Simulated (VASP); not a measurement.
# SrMnO3 (Pm-3m) in VASP: notebook

One crystal, SrMnO3, is run at these levels: PBE+U; tasks: single point.

Program: VASP 6.6.1. These are calculated values, not measurements. Logs are shortened: lines on timing, memory, paths and dates and some standing lists are left out, and cuts for length are marked.

## (1) The crystal as given

It takes space group Pm-3m (No. 221, cubic). Conventional cell: a = 3.804 Å, b = 3.804 Å, c = 3.804 Å, α = 90.00°, β = 90.00°, γ = 90.00°. Mn (site symmetry m-3m) is surrounded by 6 O at 1.90 Å. Around O (site symmetry 4/mmm) lie 2 Mn at 1.90 Å. Sr (site symmetry m-3m) has 12 O at 2.69 Å as nearest neighbours.

The cell was built by a generator and needn't be a form met in nature.

## (2) Single point, PBE+U, collinear spin, typed start

INCAR

```
SYSTEM = SrMnO3
PREC = Accurate ; ENCUT = 520
EDIFF = 1E-7 ; ISMEAR = -1
SIGMA = 0.054 ; LREAL = .FALSE.
LASPH = .TRUE. ; NELM = 150
ALGO = Normal ; ISIF = 2
LWAVE = .FALSE. ; LCHARG = .FALSE.
ISPIN = 2 ; MAGMOM = 2.6 0 0 0 0
LORBIT = 11 ; LMAXMIX = 4
LDAU = .TRUE. ; LDAUTYPE = 2
LDAUL = 2 -1 -1 ; LDAUU = 2.53 0 0
LDAUJ = 0 0 0 ; LDAUPRINT = 1
GGA = PE ; NBANDS = 32
```

KPOINTS

```
regular mesh
0
G
  5 5 5
  0 0 0
```

POSCAR

```
SrMnO3
1.0
    3.8036803100      0.0000000000      0.0000000000
    0.0000000000      3.8036803100      0.0000000000
    0.0000000000      0.0000000000      3.8036803100
Mn O Sr
1 3 1
Direct
    0.0000000000      0.0000000000      0.0000000000
    0.5000000000      0.0000000000      0.0000000000
    0.0000000000      0.5000000000      0.0000000000
    0.0000000000      0.0000000000      0.5000000000
    0.5000000000      0.5000000000      0.5000000000
```

Potentials or basis: VASP PAW PBE potentials, release 64 (Mn_pv, O, Sr_sv).

Command:

```console
cat potpaw_PBE.64/Mn_pv/POTCAR potpaw_PBE.64/O/POTCAR potpaw_PBE.64/Sr_sv/POTCAR > POTCAR
mpirun -np 1 vasp_std > vasp.out
```

OUTCAR:

```text
SYSTEM = SrMnO3
   PREC = Accurate
   ENCUT = 520
   EDIFF = 1E-7
   ISMEAR = -1
   LREAL = .FALSE.
   LASPH = .TRUE.
   NELM = 150
   ISIF = 2
   ISPIN = 2
   LORBIT = 11
   GGA = PE

 ion  position               nearest neighbor table
   1  0.000  0.000  0.000-   2 1.90   3 1.90   4 1.90   4 1.90   3 1.90   2 1.90   5 3.29   5 3.29
                             5 3.29   5 3.29   5 3.29   5 3.29   5 3.29   5 3.29
   2  0.500  0.000  0.000-   1 1.90   1 1.90   5 2.69   5 2.69   5 2.69   5 2.69
   3  0.000  0.500  0.000-   1 1.90   1 1.90   5 2.69   5 2.69   5 2.69   5 2.69
   4  0.000  0.000  0.500-   1 1.90   1 1.90   5 2.69   5 2.69   5 2.69   5 2.69
   5  0.500  0.500  0.500-   2 2.69   3 2.69   4 2.69   2 2.69   3 2.69   2 2.69   4 2.69   2 2.69
                             3 2.69   4 2.69   3 2.69   4 2.69   1 3.29   1 3.29   1 3.29   1 3.29

  LATTYP: Found a simple cubic cell.
 ALAT       =     3.8036803100

  Lattice vectors:

 A1 = (   3.8036803100,   0.0000000000,   0.0000000000)
 A2 = (   0.0000000000,   3.8036803100,   0.0000000000)
 A3 = (   0.0000000000,   0.0000000000,   3.8036803100)

Analysis of symmetry for initial positions (statically):
=====================================================================
 Subroutine PRICEL returns:
 Original cell was already a primitive cell.

 Routine SETGRP: Setting up the symmetry group for a
 simple cubic supercell.

 Subroutine GETGRP returns: Found 48 space group operations
 (whereof 48 operations were pure point group operations)
 out of a pool of 48 trial point group operations.

The static configuration has the point symmetry O_h .

Analysis of symmetry for dynamics (positions and initial velocities):
=====================================================================
 Subroutine PRICEL returns:
 Original cell was already a primitive cell.

 Routine SETGRP: Setting up the symmetry group for a
 simple cubic supercell.

 Subroutine GETGRP returns: Found 48 space group operations
 (whereof 48 operations were pure point group operations)
 out of a pool of 48 trial point group operations.

The dynamic configuration has the point symmetry O_h .

Analysis of structural, dynamic, and magnetic symmetry:
=====================================================================
 Subroutine PRICEL returns:
 Original cell was already a primitive cell.

 Routine SETGRP: Setting up the symmetry group for a
 simple cubic supercell.

 Subroutine GETGRP returns: Found 48 space group operations
 (whereof 48 operations were pure point group operations)
 out of a pool of 48 trial point group operations.

The overall configuration has the point symmetry O_h .

 Subroutine INISYM returns: Found 48 space group operations
 (whereof 48 operations are pure point group operations),
 and found     1 'primitive' translations

----------------------------------------------------------------------------------------

                                     Primitive cell

  volume of cell :      55.0316

  direct lattice vectors                    reciprocal lattice vectors
     3.803680310  0.000000000  0.000000000     0.262903272  0.000000000  0.000000000
     0.000000000  3.803680310  0.000000000     0.000000000  0.262903272  0.000000000
     0.000000000  0.000000000  3.803680310     0.000000000  0.000000000  0.262903272

  length of vectors
     3.803680310  3.803680310  3.803680310     0.262903272  0.262903272  0.262903272

  position of ions in fractional coordinates (direct lattice)
     0.000000000  0.000000000  0.000000000
     0.500000000  0.000000000  0.000000000
     0.000000000  0.500000000  0.000000000
     0.000000000  0.000000000  0.500000000
     0.500000000  0.500000000  0.500000000

  ion indices of the primitive-cell ions
   primitive index   ion index
                 1           1
[... 82 lines left out ...]
  volume/ion in A,a.u.               =      11.01        74.27
  Fermi-wavevector in a.u.,A,eV,Ry     =   1.484108  2.804557 29.967864  2.202576
  Thomas-Fermi vector in A             =   2.597686
   LORBIT       =     11    0 simple, 1 ext, 2 COOP (PROOUT), +10 PAW based schemes
 LDA+U is selected, type is set to LDAUTYPE =  2
   angular momentum for each species LDAUL =     2   -1   -1
   U (eV)           for each species LDAUU =   2.5  0.0  0.0
   J (eV)           for each species LDAUJ =   0.0  0.0  0.0
   GGA     = PE    functional components
   LHFCALC =     F    Hartree Fock is set to
   AEXX    =    0.0000 exact exchange contribution
   IVDW    =     0    specifies the selected vdW correction
   LEPSILON=     F    determine dielectric tensor
   LRPA    =     F    only Hartree local field effects (RPA)
 spin polarized calculation
  energy-cutoff  :      520.00
  volume of cell :       55.03
 maximum number of plane-waves:      1503
   NGX = 15   NGY = 15   NGZ = 15

atom =   1  type =  1  l = 2

 onsite density matrix

spin component  1

  0.9673  0.0000  0.0000  0.0000  0.0000
  0.0000  0.9673  0.0000  0.0000  0.0000
  0.0000  0.0000  0.4961  0.0000 -0.0000
  0.0000  0.0000  0.0000  0.9673 -0.0000
  0.0000  0.0000 -0.0000 -0.0000  0.4961

spin component  2

  0.1328 -0.0000 -0.0000  0.0000 -0.0000
 -0.0000  0.1328 -0.0000 -0.0000 -0.0000
 -0.0000 -0.0000  0.3098 -0.0000  0.0000
  0.0000 -0.0000 -0.0000  0.1328  0.0000
 -0.0000 -0.0000  0.0000  0.0000  0.3098

 occupancies and eigenvectors

  o =  0.1328  v =  0.0000  0.0000  0.0000  0.0000  0.0000  1.0000  0.0000  0.0000  0.0000  0.0000      0.0000  0.0000  0.0000  0.0000  0.0000  0.0000  0.0000  0.0000  0.0000  0.0000
  o =  0.1328  v =  0.0000  0.0000  0.0000  0.0000  0.0000  0.0000  0.0195  0.0000 -0.9998  0.0000      0.0000  0.0000  0.0000  0.0000  0.0000  0.0000  0.0000  0.0000  0.0000  0.0000
  o =  0.1328  v =  0.0000  0.0000  0.0000  0.0000  0.0000  0.0000  0.9998  0.0000  0.0195  0.0000      0.0000  0.0000  0.0000  0.0000  0.0000  0.0000  0.0000  0.0000  0.0000  0.0000
  o =  0.3098  v =  0.0000  0.0000  0.0000  0.0000  0.0000  0.0000  0.0000 -0.1679  0.0000  0.9858      0.0000  0.0000  0.0000  0.0000  0.0000  0.0000  0.0000  0.0000  0.0000  0.0000
  o =  0.3098  v =  0.0000  0.0000  0.0000  0.0000  0.0000  0.0000 -0.0000  0.9858  0.0000  0.1679      0.0000  0.0000  0.0000  0.0000  0.0000  0.0000  0.0000  0.0000  0.0000  0.0000
  o =  0.4961  v =  0.0000 -0.0000 -0.2292  0.0000 -0.9734  0.0000  0.0000  0.0000  0.0000  0.0000      0.0000  0.0000  0.0000  0.0000  0.0000  0.0000  0.0000  0.0000  0.0000  0.0000
  o =  0.4961  v =  0.0000 -0.0000 -0.9734 -0.0000  0.2292  0.0000  0.0000  0.0000  0.0000  0.0000      0.0000  0.0000  0.0000  0.0000  0.0000  0.0000  0.0000  0.0000  0.0000  0.0000
  o =  0.9673  v =  0.0000  0.8852 -0.0000  0.4653 -0.0000  0.0000  0.0000  0.0000  0.0000  0.0000      0.0000  0.0000  0.0000  0.0000  0.0000  0.0000  0.0000  0.0000  0.0000  0.0000
  o =  0.9673  v =  1.0000  0.0000  0.0000  0.0000  0.0000  0.0000  0.0000  0.0000  0.0000  0.0000      0.0000  0.0000  0.0000  0.0000  0.0000  0.0000  0.0000  0.0000  0.0000  0.0000
  o =  0.9673  v =  0.0000  0.4653 -0.0000 -0.8852 -0.0000  0.0000  0.0000  0.0000  0.0000  0.0000      0.0000  0.0000  0.0000  0.0000  0.0000  0.0000  0.0000  0.0000  0.0000  0.0000

 number of electron      40.9999987 magnetization       3.2201007

 Free energy of the ion-electron system (eV)
  ---------------------------------------------------
  ext. energy  EPLUGINS =         0.00000000
  ---------------------------------------------------
  free energy    TOTEN  =       -34.82298430 eV

  energy without entropy =      -34.81050986  energy(sigma->0) =      -34.81674708

 E-fermi :   4.1627     XC(G=0): -11.6810

 val. band max:        4.0970168719   @ k =   0.4000   0.4000   0.2000
 cond. band min:       4.2007988021   @ k =   0.4000   0.4000   0.4000
 fundamental gap:      0.1037819302
 Fermi energy:         4.1626652200

 spin component 1

 k-point     1 :       0.0000    0.0000    0.0000
  band No.  band energies     occupation
      1     -46.0953      1.00000
      2     -46.0952      1.00000
      3     -46.0952      1.00000
      4     -28.1346      1.00000
      5     -14.0285      1.00000
      6     -12.5642      1.00000
[... 339 lines left out ...]
     31      18.9041      0.00000
     32      19.6670      0.00000
 Fermi energy:         4.1626652200

 spin component 2

 k-point     1 :       0.0000    0.0000    0.0000
  band No.  band energies     occupation
      1     -42.8688      1.00000
      2     -42.8688      1.00000
      3     -42.8688      1.00000
      4     -28.1282      1.00000
      5     -13.8760      1.00000
      6     -12.3678      1.00000
[... 339 lines left out ...]
     31      19.1496      0.00000
     32      19.8563      0.00000

------------------------ aborting loop because EDIFF is reached ----------------------------------------

  FORCE on cell =-STRESS in cart. coord.  units (eV):
  Direction    XX          YY          ZZ          XY          YZ          ZX
  --------------------------------------------------------------------------------------
  -------------------------------------------------------------------------------------
  Total        2.7072894      2.7072894      2.7072894     -0.0000000     -0.0000000      0.0000000
  in kB       78.8194211     78.8194211     78.8194211     -0.0000000     -0.0000000      0.0000000
  external PRESSURE =      78.8194211 kB  Pullay stress =       0.0000000 kB

 VOLUME and BASIS-vectors are now :
 -----------------------------------------------------------------------------
  energy-cutoff  :      520.00
  volume of cell :       55.03
      direct lattice vectors                 reciprocal lattice vectors
     3.803680310  0.000000000  0.000000000     0.262903272  0.000000000  0.000000000
     0.000000000  3.803680310  0.000000000     0.000000000  0.262903272  0.000000000
     0.000000000  0.000000000  3.803680310     0.000000000  0.000000000  0.262903272

 POSITION                                       TOTAL-FORCE (eV/Angst)
 -----------------------------------------------------------------------------------
      0.00000      0.00000      0.00000         0.000000      0.000000      0.000000
      1.90184      0.00000      0.00000         0.000000      0.000000      0.000000
      0.00000      1.90184      0.00000         0.000000      0.000000      0.000000
      0.00000      0.00000      1.90184         0.000000      0.000000      0.000000
      1.90184      1.90184      1.90184         0.000000      0.000000      0.000000
 -----------------------------------------------------------------------------------
    total drift:                               -0.000000      0.000000     -0.000000

  FREE ENERGIE OF THE ION-ELECTRON SYSTEM (eV)
  ---------------------------------------------------
  free  energy   TOTEN  =       -34.8229842963 eV

  energy  without entropy=      -34.8105098649  energy(sigma->0) =      -34.81674708

 total charge

# of ion       s       p       d       tot
------------------------------------------
    1        0.335   6.444   4.878  11.658
    2        1.561   3.478   0.000   5.039
    3        1.561   3.478   0.000   5.039
    4        1.561   3.478   0.000   5.039
    5        2.002   5.812   0.230   8.045
--------------------------------------------------
tot          7.022  22.689   5.109  34.820

 magnetization (x)

# of ion       s       p       d       tot
------------------------------------------
    1        0.005   0.011   2.875   2.891
    2        0.001   0.063   0.000   0.064
    3        0.001   0.063   0.000   0.064
    4        0.001   0.063   0.000   0.064
    5        0.001   0.002   0.005   0.008
--------------------------------------------------
tot          0.009   0.204   2.880   3.092
```

Wall time 20 s (1 thread of Intel Xeon 6975P-C (Granite Rapids), shared host); peak memory 0.19 GiB.

Results:

```yaml
Free_energy: -34.8230 eV
Pressure: 7.9 GPa
Band_gap_on_the_k_mesh: none (metal or under the smearing width)
Net_moment: 3.22 μB per cell
Site_moments: Mn +2.89; O +0.06; Sr +0.01 μB
Valence_electrons_inside_the_program's_atomic_spheres: Mn 11.66; O 5.04; Sr 8.04
```

Eigenvalues of the final occupation matrices:
```
    site  spin  trace               eigenvalues
site 1 d     1   3.89  0.50 0.50 0.97 0.97 0.97
site 1 d     2   1.02  0.13 0.13 0.13 0.31 0.31
```

Caveat: a cell with one magnetic atom can't hold antiferromagnetic order, which such compounds often take. The state reached can hang on the start; a lower one may exist.

[end of part 1 of 3]
